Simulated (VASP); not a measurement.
Here is the system:

```yaml
crystal:
  lattice:
    - [1.88500, -3.26492, 0.00000]
    - [1.88500, 3.26492, 0.00000]
    - [0.00000, 0.00000, 6.14000]
  atoms:
    - { symbol: Zr, position: [0.00000, 0.00000, 0.00000] }
    - { symbol: Se, position: [0.33333, 0.66667, 0.25500] }
    - { symbol: Se, position: [0.66667, 0.33333, 0.74500] }
```
Cell charge +0.5.

Computed with PBE GGA, VASP's PBE PAW potentials (set 64) (plane waves; VASP 6.6.1). Numerical set-up: NELECT = 23.5, 400 eV cut-off, 7×7×4 Γ-centred mesh, Gaussian smearing of 0.050 eV, potentials Zr_sv Se.

The cell is charged, with a uniform compensating background.

Problem. Give the stress tensor in GPa (positive for a compressed cell).

Solution. 
```
-7.68   0.00   0.00
 0.00  -7.68   0.00
 0.00   0.00  -7.90
```
The pressure is its mean diagonal, -7.75 GPa.

The compound is ZrSe2 in the 1T layered structure. The cell was not relaxed at this level. The run is one of a series of settings (NELECT = 23.5 against the base run), some of them coarse on purpose.
